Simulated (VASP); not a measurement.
Level of theory: PBE GGA, VASP's PBE PAW potentials (set 64) (plane waves; VASP).

VASP input:

KPOINTS:
```
kpoints
0
gamma
  10 10 4
```

### POSCAR
```
C
2.4673410
  0.4999999943  -0.8660251924   0.0000000000
  0.4999999943   0.8660251924   0.0000000000
  0.0000000000   0.0000000000   3.2128272322
C
4
Cartesian
  0.4999999943  -0.8660251924   0.8032068081
  0.4999999943   0.8660251924   2.4096204242
  0.4999999943   0.2886756415   0.8032068081
  0.5101323595  -0.2886756415   2.4096204242
```

INCAR:
```
LWAVE=.FALSE.
SYSTEM=C
ISIF=2   # forces and stress, cell fixed
SIGMA=0.05   # width (eV)
LREAL=.FALSE.
ALGO=Normal   # blocked Davidson
NELM=100
EDIFF=1E-7
GGA=PE   # PBE
ENCUT=600
ISMEAR=0   # Gaussian
LASPH=.TRUE.   # aspherical one-centre terms
PREC=Accurate
LCHARG=.FALSE.
```

POTCAR, in this order: C (PBE.64 set). Program: vasp_std.

What VASP printed:

**OSZICAR**
```
       N       E                     dE             d eps       ncg     rms          rms(c)
DAV:   1     0.672666426593E+02    0.67267E+02   -0.87779E+03  3744   0.135E+03
DAV:   2    -0.340908554430E+02   -0.10136E+03   -0.92994E+02  5428   0.247E+02
DAV:   3    -0.392803586908E+02   -0.51895E+01   -0.51419E+01  4660   0.577E+01
DAV:   4    -0.393583700821E+02   -0.78011E-01   -0.77894E-01  4732   0.830E+00
DAV:   5    -0.393601560064E+02   -0.17859E-02   -0.17852E-02  4648   0.124E+00    0.888E+00
DAV:   6    -0.375151830553E+02    0.18450E+01   -0.17809E+00  4424   0.924E+00    0.519E+00
DAV:   7    -0.368925791561E+02    0.62260E+00   -0.21270E+00  4440   0.101E+01    0.139E+00
DAV:   8    -0.369041317848E+02   -0.11553E-01   -0.67789E-02  4224   0.183E+00    0.125E-01
DAV:   9    -0.369040758443E+02    0.55941E-04   -0.14657E-03  4704   0.310E-01    0.750E-02
DAV:  10    -0.369044630099E+02   -0.38717E-03   -0.54393E-04  4400   0.197E-01    0.351E-02
DAV:  11    -0.369044646004E+02   -0.15905E-05   -0.93046E-06  5132   0.251E-02    0.402E-03
DAV:  12    -0.369044664591E+02   -0.18587E-05   -0.15225E-06  4544   0.121E-02    0.326E-03
DAV:  13    -0.369044663808E+02    0.78317E-07   -0.14616E-07  4444   0.356E-03
   1 F= -.36904466E+02 E0= -.36904466E+02  d E =-.155840E-17
```

### OUTCAR
```
------------------------ aborting loop because EDIFF is reached ----------------------------------------
  FORCE on cell =-STRESS in cart. coord.  units (eV):
  Direction    XX          YY          ZZ          XY          YZ          ZX
  --------------------------------------------------------------------------------------
  Total       -0.0300311     -0.0371726      0.0236069      0.3032197      0.0000000      0.0000000
  in kB       -1.1512679     -1.4250419      0.9049890     11.6241855      0.0000000      0.0000000
  external PRESSURE =      -0.5571069 kB  Pullay stress =       0.0000000 kB
  volume of cell :       41.79
      direct lattice vectors                 reciprocal lattice vectors
     1.233670486 -2.136779464  0.000000000     0.405294611 -0.233997007  0.000000000
     1.233670486  2.136779464  0.000000000     0.405294611  0.233997007  0.000000000
     0.000000000  0.000000000  7.927140356     0.000000000  0.000000000  0.126148895
 POSITION                                       TOTAL-FORCE (eV/Angst)
 -----------------------------------------------------------------------------------
      0.00000      0.00000      1.98179         0.000521      0.000149      0.000000
      0.00000      0.00000      5.94536         1.356131      0.036801      0.000000
      1.23367      0.71226      1.98179        -0.000403     -0.000185      0.000000
      1.25867     -0.71226      5.94536        -1.356249     -0.036765      0.000000
 -----------------------------------------------------------------------------------
    total drift:                                0.000032      0.000091      0.000000
  FREE ENERGIE OF THE ION-ELECTRON SYSTEM (eV)
  ---------------------------------------------------
  free  energy   TOTEN  =       -36.9044663808 eV

  energy  without entropy=      -36.9044663808  energy(sigma->0) =      -36.90446638
```
(Selected blocks of OUTCAR.)

Without a dispersion term in the relaxation, distances and binding between the weakly bound layers, chains or molecules are unreliable, and so is what depends on them.

The compound is C in the graphite structure. This cell was strained or had an atom moved on purpose.
